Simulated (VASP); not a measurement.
All values below come from revTPSS meta-GGA, VASP's PBE PAW potentials (set 64) (plane waves; VASP).

VASP input:

**INCAR**
```
LCHARG = .FALSE.
NELM = 100
LREAL = .FALSE.   ! projection in real space or not
LMAXMIX = 4   ! l cut-off of mixed one-centre charges
LASPH = .TRUE.
LWAVE = .FALSE.
ISIF = 4   ! ions and shape, fixed volume
ISMEAR = 0
SIGMA = 0.05
SYSTEM = SnS2
IBRION = 2
ENCUT = 520   ! plane-wave cut-off (eV)
METAGGA = RTPSS
ALGO = Normal
EDIFFG = -0.01
NSW = 30   ! most ionic steps
PREC = Accurate
EDIFF = 1E-7   ! SCF stop (eV)
LMIXTAU = .TRUE.
```

File POSCAR:
```
SnS2
1
    1.8132436583    -3.1406304187     0.0000000000
    1.8132436583     3.1406304187     0.0000000000
    0.0000000000     0.0000000000     6.3896176755
Sn S
1 2
Direct
  0.0000000000   0.0000000000   0.0000000000
  0.3333330000   0.6666670000   0.2296124306
  0.6666670000   0.3333330000   0.7703875694
```

**KPOINTS**
```
Automatic mesh
0
Gamma
7 7 4
0 0 0
```

POTCAR, in this order: Sn_d S (PBE.64 set). Program: vasp_std.

The run wrote:

**OUTCAR**
```
 ion  position               nearest neighbor table
   1  0.000  0.000  0.000-   2 2.56   3 2.56   3 2.56   2 2.56   3 2.56   2 2.56
   2  0.333  0.667  0.230-   1 2.56   1 2.56   1 2.56
   3  0.667  0.333  0.770-   1 2.56   1 2.56   1 2.56
  LATTYP: Found a hexagonal cell.
 ALAT       =     3.6264875556
 C/A-ratio  =     1.7619301259
 Subroutine PRICEL returns:
 Original cell was already a primitive cell.
 Subroutine GETGRP returns: Found 12 space group operations
The static configuration has the point symmetry D_3d.
The dynamic configuration has the point symmetry D_3d.
 Subroutine INISYM returns: Found 12 space group operations
 Subroutine IBZKPT returns following result:
 Found     28 irreducible k-points:

 Following reciprocal coordinates:
            Coordinates               Weight
  0.000000  0.000000  0.000000      1.000000
  0.142857  0.000000  0.000000      6.000000
  0.285714  0.000000  0.000000      6.000000
  0.428571 -0.000000  0.000000      6.000000
  0.142857  0.142857  0.000000      6.000000
  0.285714  0.142857  0.000000     12.000000
  0.428571  0.142857  0.000000      6.000000
...
```

### OSZICAR
```
       N       E                     dE             d eps       ncg     rms          rms(c)
DAV:   1     0.224218307019E+03    0.22422E+03   -0.13163E+04   953   0.184E+03
DAV:   2     0.239207189914E+02   -0.20030E+03   -0.19680E+03  1010   0.423E+02
DAV:   3     0.782822399024E-01   -0.23842E+02   -0.23279E+02  1280   0.139E+02
DAV:   4    -0.666262024887E+00   -0.74454E+00   -0.74320E+00  1180   0.255E+01
DAV:   5    -0.679277647514E+00   -0.13016E-01   -0.13013E-01  1333   0.357E+00    0.143E+01
DAV:   6     0.645165492435E+00    0.13244E+01   -0.15995E+01  1178   0.627E+01    0.428E+00
DAV:   7     0.236011194928E+01    0.17149E+01   -0.33504E+00  1042   0.215E+01    0.213E+00
DAV:   8     0.257496695014E+01    0.21486E+00   -0.11002E+00  1141   0.177E+01    0.224E+00
DAV:   9     0.243473507588E+01   -0.14023E+00   -0.55131E-01  1066   0.758E+00    0.113E+00
DAV:  10     0.245114353292E+01    0.16408E-01   -0.18921E-01  1046   0.351E+00    0.916E-01
DAV:  11     0.245354543712E+01    0.24019E-02   -0.29261E-02  1172   0.258E+00    0.331E-01
DAV:  12     0.244768167259E+01   -0.58638E-02   -0.98488E-03  1025   0.128E+00    0.139E-01
DAV:  13     0.244741459179E+01   -0.26708E-03   -0.14006E-03  1047   0.431E-01    0.134E-01
DAV:  14     0.244716869140E+01   -0.24590E-03   -0.20310E-04  1328   0.182E-01    0.324E-02
DAV:  15     0.244717821010E+01    0.95187E-05   -0.98156E-05  1070   0.916E-02    0.156E-02
DAV:  16     0.244716641584E+01   -0.11794E-04   -0.43284E-05  1180   0.607E-02    0.158E-02
DAV:  17     0.244716260015E+01   -0.38157E-05   -0.65594E-06  1070   0.279E-02    0.636E-03
DAV:  18     0.244716295094E+01    0.35079E-06   -0.13793E-06  1304   0.125E-02    0.344E-03
DAV:  19     0.244716282136E+01   -0.12958E-06   -0.10663E-06  1088   0.101E-02    0.974E-04
DAV:  20     0.244716392796E+01    0.11066E-05   -0.23790E-07  1020   0.649E-03    0.490E-04
DAV:  21     0.244716386036E+01   -0.67597E-07   -0.13715E-08   567   0.139E-03
   1 F= 0.24471639E+01 E0= 0.24471639E+01  d E =0.244716E+01
       N       E                     dE             d eps       ncg     rms          rms(c)
DAV:   1     0.244554828482E+01   -0.16156E-02   -0.61016E-01   952   0.394E+00    0.377E-01
DAV:   2     0.243967533273E+01   -0.58730E-02   -0.32889E-02  1239   0.127E+00    0.140E-01
DAV:   3     0.243952307013E+01   -0.15226E-03   -0.97756E-04  1213   0.267E-01    0.109E-01
DAV:   4     0.243953400566E+01    0.10936E-04   -0.26992E-04  1237   0.118E-01    0.537E-02
DAV:   5     0.243953510255E+01    0.10969E-05   -0.56201E-05  1036   0.833E-02    0.196E-02
DAV:   6     0.243953180895E+01   -0.32936E-05   -0.31510E-05  1069   0.566E-02    0.599E-03
DAV:   7     0.243952463860E+01   -0.71703E-05   -0.51938E-06   996   0.240E-02    0.330E-03
DAV:   8     0.243952485057E+01    0.21196E-06   -0.31621E-07  1181   0.612E-03    0.214E-03
DAV:   9     0.243952476347E+01   -0.87097E-07   -0.12321E-07   825   0.328E-03
   2 F= 0.24395248E+01 E0= 0.24395248E+01  d E =-.763910E-02
       N       E                     dE             d eps       ncg     rms          rms(c)
DAV:   1     0.244439240736E+01    0.48676E-02   -0.77152E-01   952   0.443E+00    0.420E-01
DAV:   2     0.243695417034E+01   -0.74382E-02   -0.41426E-02  1238   0.142E+00    0.157E-01
DAV:   3     0.243675814840E+01   -0.19602E-03   -0.12348E-03  1194   0.300E-01    0.121E-01
DAV:   4     0.243677109943E+01    0.12951E-04   -0.33638E-04  1233   0.131E-01    0.598E-02
DAV:   5     0.243677318057E+01    0.20811E-05   -0.70681E-05  1028   0.940E-02    0.222E-02
DAV:   6     0.243676858347E+01   -0.45971E-05   -0.40446E-05  1060   0.637E-02    0.692E-03
DAV:   7     0.243675951740E+01   -0.90661E-05   -0.70352E-06   996   0.276E-02    0.381E-03
DAV:   8     0.243675980473E+01    0.28733E-06   -0.43127E-07  1262   0.720E-03    0.242E-03
DAV:   9     0.243675968054E+01   -0.12419E-06   -0.16732E-07   901   0.375E-03    0.113E-03
DAV:  10     0.243675962934E+01   -0.51203E-07   -0.82421E-08   767   0.328E-03
   3 F= 0.24367596E+01 E0= 0.24367596E+01  d E =-.104042E-01
       N       E                     dE             d eps       ncg     rms          rms(c)
DAV:   1     0.242233181267E+01   -0.14428E-01   -0.70924E-01   954   0.621E+00    0.756E-01
DAV:   2     0.243111129614E+01    0.87795E-02   -0.44059E-02  1141   0.194E+00    0.376E-01
DAV:   3     0.243305918351E+01    0.19479E-02   -0.62574E-03  1266   0.800E-01    0.218E-01
DAV:   4     0.243390741325E+01    0.84823E-03   -0.24946E-03  1144   0.471E-01    0.590E-02
DAV:   5     0.243371169608E+01   -0.19572E-03   -0.12596E-03   977   0.407E-01    0.307E-02
DAV:   6     0.243354812189E+01   -0.16357E-03   -0.36289E-04   969   0.206E-01    0.232E-02
DAV:   7     0.243354019194E+01   -0.79299E-05   -0.39490E-05  1225   0.517E-02    0.466E-03
DAV:   8     0.243353537384E+01   -0.48181E-05   -0.60056E-06  1081   0.291E-02    0.627E-03
DAV:   9     0.243353536456E+01   -0.92818E-08   -0.46412E-06  1098   0.253E-02    0.234E-03
DAV:  10     0.243353395013E+01   -0.14144E-05   -0.22245E-06   978   0.182E-02    0.896E-04
DAV:  11     0.243353407641E+01    0.12628E-06   -0.32872E-07  1069   0.500E-03    0.413E-04
DAV:  12     0.243353387590E+01   -0.20052E-06   -0.64666E-08   806   0.291E-03    0.369E-04
DAV:  13     0.243353395649E+01    0.80593E-07   -0.29966E-08   648   0.161E-03
   4 F= 0.24335340E+01 E0= 0.24335340E+01  d E =-.322567E-02
       N       E                     dE             d eps       ncg     rms          rms(c)
DAV:   1     0.242409786246E+01   -0.94360E-02   -0.54418E-01   956   0.543E+00    0.664E-01
DAV:   2     0.243077511892E+01    0.66773E-02   -0.33526E-02  1150   0.171E+00    0.329E-01
DAV:   3     0.243226271730E+01    0.14876E-02   -0.47850E-03  1283   0.707E-01    0.191E-01
DAV:   4     0.243291469879E+01    0.65198E-03   -0.19127E-03  1153   0.412E-01    0.510E-02
DAV:   5     0.243276304672E+01   -0.15165E-03   -0.95799E-04   978   0.356E-01    0.264E-02
DAV:   6     0.243263840281E+01   -0.12464E-03   -0.27234E-04   968   0.179E-01    0.201E-02
DAV:   7     0.243263271707E+01   -0.56857E-05   -0.29478E-05  1180   0.449E-02    0.397E-03
DAV:   8     0.243262912725E+01   -0.35898E-05   -0.47108E-06  1112   0.259E-02    0.548E-03
DAV:   9     0.243262915795E+01    0.30701E-07   -0.33628E-06  1081   0.217E-02    0.209E-03
DAV:  10     0.243262805528E+01   -0.11027E-05   -0.16327E-06   977   0.155E-02    0.845E-04
DAV:  11     0.243262817835E+01    0.12308E-06   -0.23982E-07  1054   0.429E-03    0.352E-04
DAV:  12     0.243262800836E+01   -0.17000E-06   -0.47791E-08   700   0.250E-03    0.330E-04
DAV:  13     0.243262808271E+01    0.74357E-07   -0.21517E-08   615   0.142E-03
   5 F= 0.24326281E+01 E0= 0.24326281E+01  d E =-.413155E-02
```

**OUTCAR**
```
------------------------ aborting loop because EDIFF is reached ----------------------------------------
  FORCE on cell =-STRESS in cart. coord.  units (eV):
  Direction    XX          YY          ZZ          XY          YZ          ZX
  --------------------------------------------------------------------------------------
  Total        0.0409606      0.0409606      0.0317258      0.0000000      0.0000000      0.0000000
  in kB        0.9017766      0.9017767      0.6984654      0.0000000      0.0000000      0.0000000
  external PRESSURE =       0.8340062 kB  Pullay stress =       0.0000000 kB
  volume of cell :       72.77
      direct lattice vectors                 reciprocal lattice vectors
     1.829856896 -3.169405433  0.000000000     0.273245411 -0.157758296  0.000000000
     1.829856896  3.169405433 -0.000000000     0.273245411  0.157758296 -0.000000000
    -0.000000000  0.000000000  6.274121830     0.000000000  0.000000000  0.159384855
 POSITION                                       TOTAL-FORCE (eV/Angst)
 -----------------------------------------------------------------------------------
     -0.00000      0.00000      6.27412        -0.000000     -0.000000     -0.000000
      1.82986      1.05647      1.48311         0.000000      0.000000     -0.004238
      1.82986     -1.05647      4.79102        -0.000000     -0.000000      0.004238
 -----------------------------------------------------------------------------------
    total drift:                                0.000000     -0.000000      0.000000
  FREE ENERGIE OF THE ION-ELECTRON SYSTEM (eV)
  ---------------------------------------------------
  free  energy   TOTEN  =         2.4326280827 eV

  energy  without entropy=        2.4326280827  energy(sigma->0) =        2.43262808

 reached required accuracy - stopping structural energy minimisation
```
(Selected blocks of OUTCAR.)

File CONTCAR:
```
SnS2
   1.00000000000000
     1.8298568964599973   -3.1694054334183765    0.0000000000000000
     1.8298568964599973    3.1694054334183765   -0.0000000000000000
    -0.0000000000000000    0.0000000000000001    6.2741218298896841
  Sn              S
     1     2
Direct
     0.0000000000000000    0.0000000000000000    1.0000000000000000
     0.3333330000000032    0.6666669999999968    0.2363846488766198
     0.6666669999999968    0.3333330000000032    0.7636153511233803
```

### OUTCAR
```
 val. band max:        3.7211574394   @ k =   0.1429   0.0000   0.2500

 cond. band min:       5.3869942435   @ k =  -0.0000   0.4286   0.2500


 Fermi energy:         3.9880589980

 k-point     1 :       0.0000    0.0000    0.0000
  band No.  band energies     occupation
      1     -17.2396      2.00000
      2     -17.2396      2.00000
      3     -17.1696      2.00000
      4     -17.1490      2.00000
      5     -17.1490      2.00000
      6     -10.0527      2.00000
      7      -8.2106      2.00000
      8      -1.6463      2.00000
      9       3.2603      2.00000
     10       3.2603      2.00000
     11       3.5268      2.00000
     12       3.5521      2.00000
     13       3.5521      2.00000
     14       5.9560      0.00000
     15       7.6303      0.00000
     16       9.4049      0.00000
     17       9.4049      0.00000

 k-point     2 :       0.1429    0.0000    0.0000
  band No.  band energies     occupation
      1     -17.2536      2.00000
      2     -17.2305      2.00000
      3     -17.1623      2.00000
      4     -17.1535      2.00000
      5     -17.1457      2.00000
      6      -9.8285      2.00000
      7      -8.0532      2.00000
      8      -1.6259      2.00000
      9       1.7858      2.00000
     10       2.6748      2.00000
     11       2.7449      2.00000
     12       3.5385      2.00000
     13       3.7151      2.00000
     14       6.7307      0.00000
     15       8.3896      0.00000
     16       9.2664      0.00000
     17       9.8242      0.00000

 k-point     3 :       0.2857    0.0000    0.0000
  band No.  band energies     occupation
      1     -17.2882      2.00000
      2     -17.2164      2.00000
      3     -17.1716      2.00000
      4     -17.1352      2.00000
      5     -17.1322      2.00000
      6      -9.2005      2.00000
      7      -7.7064      2.00000
      8      -1.9751      2.00000
      9       0.2073      2.00000
     10       1.5286      2.00000
     11       1.9274      2.00000
...
```

Without a dispersion term in the relaxation, distances and binding between the weakly bound layers, chains or molecules are unreliable, and so is what depends on them. Unless said otherwise, spin-orbit coupling is left out, though it shifts the bands of the heavy elements here.

The compound is SnS2 in the 1T layered structure. This cell is one point of a volume scan, at 0.97 of the reference volume. Symmetry was kept, so distortions that lower it aren't found.
